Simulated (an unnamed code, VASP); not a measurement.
# Cross-check of CsHfCl3 between VASP and the unnamed code, part 2 of 2

Wanted: the spread between two codes on one cell, functional and k mesh. The cell is generated by rule, not measured, and may not be a known phase. The cell is taken from a series of runs on this material, whose earlier steps may have relaxed, scaled, displaced or heated it; both programs get it as it stands.

VASP 6.6.1 and the unnamed code.

So far: The starting structure; VASP: relaxation of cell and atoms, LDA.

The structure was built from a prototype and need not be the compound's stable phase.

### 3. The unnamed code: relaxation of cell and atoms, LDA

Level of this step: the unnamed code beside VASP: Kohn-Sham DFT, plane waves, LDA (unnamed code).

The unnamed code runs on its default PAW (the set named soft_2) files.

The same cell, functional (in two slightly different forms), mesh and smearing now go to the unnamed code, which takes its cutoff from its data sets.

input.yaml reads:

```yaml
crystal:
  lattice:
    - [5.3658, 0.0, 0.0]
    - [0.0, 5.3658, 0.0]
    - [0.0, 0.0, 5.3658]
  atoms:
    - { symbol: Cs, position: [0.0, 0.0, 0.0] }
    - { symbol: Hf, position: [0.5, 0.5, 0.5] }
    - { symbol: Cl, position: [0.5, 0.5, 0.0] }
    - { symbol: Cl, position: [0.5, 0.0, 0.5] }
    - { symbol: Cl, position: [0.0, 0.5, 0.5] }
kpoints:
  mp_grid: { grid: [4, 4, 4] }
hamiltonian:
  xc: lda
scf:
  occupations: { method: fermi_dirac, width: 0.02 }
relax:
  f_tol: 0.01
  max_steps: 80
  cell: {}
```

Started as:

```
dft run input.yaml --threads 4 --pin off --max-ram 9216MiB --backend cpu --events-out ev --progress --plain --runs-dir out
```

Numbers of over 12 decimals in the logs are rounded to 6 here.

What it wrote:

```text
Engine: dft, x86_64-unknown-linux-gnu
Pseudopotentials: kind: paw
Pseudopotential: Cs, paw, valence charge 9, recommended cutoff 420 eV (normal), Cs.paw
Pseudopotential: Hf, paw, valence charge 26, recommended cutoff 420 eV (normal), Hf.paw
Pseudopotential: Cl, paw, valence charge 7, recommended cutoff 420 eV (normal), Cl.paw
Functional definition: SPW92
  exchange = slater_x
  correlation = pw_c
Crystal: 5 atoms, lattice volume = 154.491 Å³
Basis set: ecut = 420 eV, 2969 PW (Γ)
Bands: 34, of which v1, the nominal top of the filled ones, is band 28 counted from 1 (27 counted from 0)
Symmetry: 48 space group operations
Space group: Pm-3m (ITA 221), of the structure as read, at distance tolerance 5.4e-5 Å
k-points: 10 of 64
Non-local potential: Cs, projectors of the file, l = 0: 3, l = 1: 2, l = 2: 2, l = 3: 2
Non-local potential: Hf, projectors of the file, l = 0: 3, l = 1: 2, l = 2: 2, l = 3: 3
Non-local potential: Cl, projectors of the file, l = 0: 2, l = 1: 2, l = 2: 2
PAW form: soft (Blöchl's): semilocal exchange-correlation on the pseudo side does not see the compensation charge
PAW frozen core: Cs, regenerated for the run's functional, and the local potential with it (the file was generated under x = pbe(κ = 0.804, μ = 0.219515), c = pbe(β = 0.066725))
PAW frozen core: Hf, regenerated for the run's functional, and the local potential with it (the file was generated under x = pbe(κ = 0.804, μ = 0.219515), c = pbe(β = 0.066725))
PAW frozen core: Cl, regenerated for the run's functional, and the local potential with it (the file was generated under x = pbe(κ = 0.804, μ = 0.219515), c = pbe(β = 0.066725))
PAW one-centre angular grid: Cs, 194 points (default); XC on 64 Gauss nodes
PAW one-centre angular grid: Hf, 590 points (default); XC on 64 Gauss nodes
PAW one-centre angular grid: Cl, 110 points (default); XC on 64 Gauss nodes
Initial density: superposition of atomic densities (neutral atoms: chi_scale 0, normalization atom), corrected by the library's trained network
Initial wavefunctions: pseudopotential atomic-orbital guess
Functional: x = slater, c = lda
SCF iter   1: F=—  HF=-24120.549075 eV  |F-HF|=—  |Δ(HF+E_count)|=         —  Δρ=7.39e-3  dr2=1.33e-1  ethr=1.77e-3  ⟨swp⟩=8.1  Hψ=1393  notcnv=0
preconditioner: auto → LDOS  [insulator: Δε(μ)=0.270 eV  Ē_g=11.712 eV  σ=0.020 eV  W_gap=0.79  n_scr=26 (ndim 8)  ℏωp=20.3 eV  f_vac=0.076  D(μ)=3.96/eV (n_scr^D=26)  ε∞_Penn≈4.0  β→1.0]
SCF iter   2: F=—  HF=-24120.513458 eV  |F-HF|=—  |Δ(HF+E_count)|=   3.56e-2  Δρ=3.23e-3  dr2=1.52e-2  ethr=2.38e-4  ⟨swp⟩=3.0  Hψ=704  notcnv=0  defer=6
SCF iter   3: F=—  HF=-24120.510338 eV  |F-HF|=—  |Δ(HF+E_count)|=   3.12e-3  Δρ=1.22e-3  dr2=3.92e-3  ethr=2.72e-5  ⟨swp⟩=2.3  Hψ=629  notcnv=0  defer=6
SCF iter   4: F=—  HF=-24120.509569 eV  |F-HF|=—  |Δ(HF+E_count)|=   7.68e-4  Δρ=5.66e-4  dr2=7.91e-4  ethr=7.00e-6  ⟨swp⟩=2.0  Hψ=653  notcnv=0  defer=6
SCF iter   5: F=—  HF=-24120.509264 eV  |F-HF|=—  |Δ(HF+E_count)|=   3.06e-4  Δρ=3.10e-4  dr2=3.00e-4  ethr=1.41e-6  ⟨swp⟩=2.2  Hψ=582  notcnv=0  defer=6
SCF iter   6: F=—  HF=-24120.509176 eV  |F-HF|=—  |Δ(HF+E_count)|=   8.80e-5  Δρ=7.44e-5  dr2=2.16e-5  ethr=5.36e-7  ⟨swp⟩=2.0  Hψ=555  notcnv=0  defer=6
SCF iter   7: F=—  HF=-24120.509166 eV  |F-HF|=—  |Δ(HF+E_count)|=   9.48e-6  Δρ=1.07e-5  dr2=3.76e-7  ethr=3.85e-8  ⟨swp⟩=2.1  Hψ=557  notcnv=0  defer=6
SCF iter   8: F=-24120.509166 eV  HF=-24120.509166 eV  |F-HF|=4.26e-9  |Δ(HF+E_count)|=   3.89e-8  Δρ=1.79e-6  dr2=7.13e-9  ethr=1.79e-10  ⟨swp⟩=4.6  Hψ=1207  notcnv=0
SCF 1 converged in 8 iterations: F = -24120.509166 eV  dr2 = 7.13e-9
  greatest PAW one-centre occupation: 0.998 electrons in one spin orbital (limit 2), on the Hf atom at site 1 (counted from 0), in its partial waves of l = 3
relax step   1: F+E_penalty+E_count = -24120.50916626 eV  Δ(F+E_penalty+E_count) = +0.000e0 eV  max|allowed force component| = 1.220e-29 eV/Å  Δτ_max = 0.0000 Å  P = -7.518 GPa  Ω = 154.491 Å³  (8 SCF iters, dr2 threshold 1.00e-7 eV, accepted)
[...]
relax step   3: F+E_penalty+E_count = -24121.40267546 eV  Δ(F+E_penalty+E_count) = -4.424e-2 eV  max|allowed force component| = 2.609e-29 eV/Å  Δτ_max = 0.0000 Å  P = +4.985 GPa  Ω = 113.565 Å³  energy of the carried Pulay correction = +1.434e-3 eV  (8 SCF iters, dr2 threshold 5.00e-7 eV, accepted)
[...]
relax step   4: F+E_penalty+E_count = -24121.52134349 eV  Δ(F+E_penalty+E_count) = -1.187e-1 eV  max|allowed force component| = 6.007e-29 eV/Å  Δτ_max = 0.0000 Å  P = -0.222 GPa  Ω = 122.232 Å³  energy of the carried Pulay correction = +1.095e-3 eV  (7 SCF iters, dr2 threshold 5.00e-7 eV, accepted)
[...]
relax step   5: F+E_penalty+E_count = -24121.52167663 eV  Δ(F+E_penalty+E_count) = -3.331e-4 eV  max|allowed force component| = 4.780e-29 eV/Å  Δτ_max = 0.0000 Å  P = -0.009 GPa  Ω = 121.795 Å³  energy of the carried Pulay correction = +1.111e-3 eV  (6 SCF iters, dr2 threshold 1.23e-7 eV, accepted)
[...]
relax step   6: F+E_penalty+E_count = -24121.52040328 eV  Δ(F+E_penalty+E_count) = +1.273e-3 eV  max|allowed force component| = 1.318e-29 eV/Å  Δτ_max = 0.0000 Å  P = -0.006 GPa  Ω = 121.795 Å³  stress off target by 5.88e-3 GPa  SCF on the basis re-selected at this cell (its energy is not comparable with the rows above)  (7 SCF iters)
basis re-selected at this cell: Δ(F+E_penalty+E_count) = +1.273e-3 eV, ΔP = +0.003 GPa vs the last step (what re-selecting the basis moved, of the pressure what is left beyond the Pulay correction that the steps carried, after the strain that the cell walked since its last selection, with what the two solves' SCF thresholds leave and, on support functions, any second-order correction that the steps lacked; it is no m [...]
SCF converged after 7 iterations
Free energy (F): -24121.520403 eV
Harris-Foulkes:  -24121.520403 eV  (|F-HF|=7.28e-12)
Internal energy: -24121.514465 eV  (E = F + TS)
E sigma→0 (E₀):  -24121.517434 eV
Entropy (-TS):   -0.005938 eV (-1.188 meV/atom)
Fermi energy:    11.001770 eV
--- Per-component energies (eV) ---
  E_band       = -235.652087
  E_kinetic    = 1058.959721
  E_local      = -8832.937645  (includes V_loc(G=0)·N_el)
  E_nonlocal   = -1110.154713
  E_hartree    = 4004.502340
  E_xc         = -790.497749
  E_vxc        = -761.002997  (∫ρ·V_xc dr)
  E_paw        = -13463.307334  (= ΣΔE_a)
  E_vpaw       = 1400.478628  (= ΣTr[D̂ρ^β])
  E_aug_tail   = 0.000292  (compensation charges beyond the density's cutoff)
  E_ewald      = -4991.378650
  E_core_change = 3.299274  (= ΣΔE_core)
  E_smearing   = -0.005938  (= −TS)
  E_closure    = 0.000000  (closes the sum)
  Σ components = -24121.520403   (vs F -24121.520403, Δ=0.00e0)
--- Forces (eV/Å), atoms counted from 1 ---
  atom   1  Cs     0.00000000    -0.00000000    -0.00000000
  atom   2  Hf     0.00000000     0.00000000     0.00000000
  atom   3  Cl    -0.00000000     0.00000000     0.00000000
  atom   4  Cl     0.00000000    -0.00000000     0.00000000
  atom   5  Cl     0.00000000    -0.00000000    -0.00000000
  max |Σ_I F_I| component: 1.82e-29 eV/Å
--- Stress (GPa, compression-positive) ---
       -0.005881      -0.000000      -0.000000
       -0.000000      -0.005881       0.000000
       -0.000000       0.000000      -0.005881
  P = ⅓ Tr σ = -0.0059 GPa (-0.059 kbar)
--- Relaxed structure (5 steps of the walk, 5 accepted, 1 SCFs on fresh bases) ---
  F+E_penalty+E_count = -24121.52040328 eV   max|allowed force component| = 1.318e-29 eV/Å   (the final SCF, on the basis selected at the relaxed cell)
  cell:  # Å, volume = 121.7947 Å³
    - [4.956892, 0, 0]
    - [0, 4.956892, 0]
    - [0, 0, 4.956892]
  atoms:
    - { symbol: Cs, position: [0, 0, 0] }
    - { symbol: Hf, position: [0.5, 0.5, 0.5] }
    - { symbol: Cl, position: [0.5, 0.5, 0] }
    - { symbol: Cl, position: [0.5, 0, 0.5] }
    - { symbol: Cl, position: [0, 0.5, 0.5] }
```

It took 4.5 s on 4 threads of Intel Xeon Platinum 8488C (Sapphire Rapids), shared host; peak memory 0.57 GiB.

### 4. Comparison

Known differences besides the potentials themselves: the two LDA forms differ slightly; the data sets hold 56 valence electrons in the unnamed code (on its default PAW (the set named soft_2) files) and 40 in VASP; the cutoff is 420 eV in the unnamed code and 600 eV in VASP; VASP's log shows a relativistic correction to its local exchange, the unnamed code's none; the unnamed code adds a Pulay correction to the stress that steers its cell, VASP none. Total energies have different zeros and are not compared.

Compared:

```
                                         quantity  unnamed   VASP  difference
                                      volume (Å³)  121.79  121.88     -0.07 %
edge a after relaxation, in the typed setting (Å)   4.957   4.958     -0.02 %
```

### 5. Outcome

```yaml
difference_in_volume_relaxation_of_cell_and_atoms_lda: -0.071 %
```

**Reading.** The difference in volume is -0.071 % (relaxation of cell and atoms, LDA), within the 1.2 % picked in this series as the mark of a large difference, as far as the stopping tolerances let one tell. The data sets hold unlike numbers of valence electrons (56 in the unnamed code and 40 in VASP), so part of the differences may come from the potentials. How closely two codes agree says nothing of how well the functional describes the real material.

[Lines on the potential files, build, host, timing and source positions are cut from VASP's logs without a mark.]

[Logs are printed without paths, hosts, clocks, repeated set-up lines and the standing remarks that a program may print on its own settings, such as how far it seeks lower states.]

[Hosts, paths, dates, database ids (printed as entryN), source tags and the programs' standing remarks are cut or masked in the printed files.]

[VASP runs that did not converge can be left out without a line of their own.]
